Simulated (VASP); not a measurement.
OSZICAR of a VASP run on Zn8S7Se (ordered alloy cell):

**OSZICAR**
```
       N       E                     dE             d eps       ncg     rms          rms(c)
DAV:   1     0.117791406553E+04    0.11779E+04   -0.55159E+04  1376   0.167E+03
DAV:   2     0.139797067229E+03   -0.10381E+04   -0.99402E+03  1376   0.425E+02
DAV:   3    -0.457149482824E+02   -0.18551E+03   -0.18114E+03  1538   0.163E+02
DAV:   4    -0.569498643932E+02   -0.11235E+02   -0.11163E+02  1584   0.412E+01
DAV:   5    -0.571914744320E+02   -0.24161E+00   -0.24116E+00  1552   0.621E+00    0.187E+01
DAV:   6    -0.537896452725E+02    0.34018E+01   -0.69920E+00  2054   0.424E+01    0.141E+01
DAV:   7    -0.540205568703E+02   -0.23091E+00   -0.93622E+00  1576   0.850E+00    0.635E+00
DAV:   8    -0.539001729064E+02    0.12038E+00   -0.78770E-01  1730   0.722E+00    0.250E+00
DAV:   9    -0.539063732077E+02   -0.62003E-02   -0.13959E-01  1736   0.402E+00    0.618E-01
DAV:  10    -0.539069110518E+02   -0.53784E-03   -0.12375E-02  1656   0.164E+00    0.393E-01
DAV:  11    -0.539073238999E+02   -0.41285E-03   -0.22708E-03  1608   0.254E-01    0.293E-01
DAV:  12    -0.539080069607E+02   -0.68306E-03   -0.83764E-04  1624   0.162E-01    0.504E-02
DAV:  13    -0.539080461845E+02   -0.39224E-04   -0.23438E-04  1608   0.181E-01    0.364E-02
DAV:  14    -0.539080555953E+02   -0.94108E-05   -0.88739E-05  1656   0.505E-02    0.124E-02
DAV:  15    -0.539080596984E+02   -0.41031E-05   -0.13400E-05  1568   0.515E-02    0.767E-03
DAV:  16    -0.539080598910E+02   -0.19264E-06   -0.30276E-06  1208   0.121E-02
   1 F= -.53908060E+02 E0= -.53908060E+02  d E =-.340712E-11
```

Question: Which electronic solver shows in the log?

Answer: It is blocked Davidson (ALGO = Normal, or the opening steps of other solvers). The INCAR had ALGO = Normal.

Question: Can the final energy be trusted as converged?

Answer: The run converged. It stopped with EDIFF = 1E-6, NELM = 100 (PBE GGA, plane waves, VASP's PBE PAW potentials (set 64)).
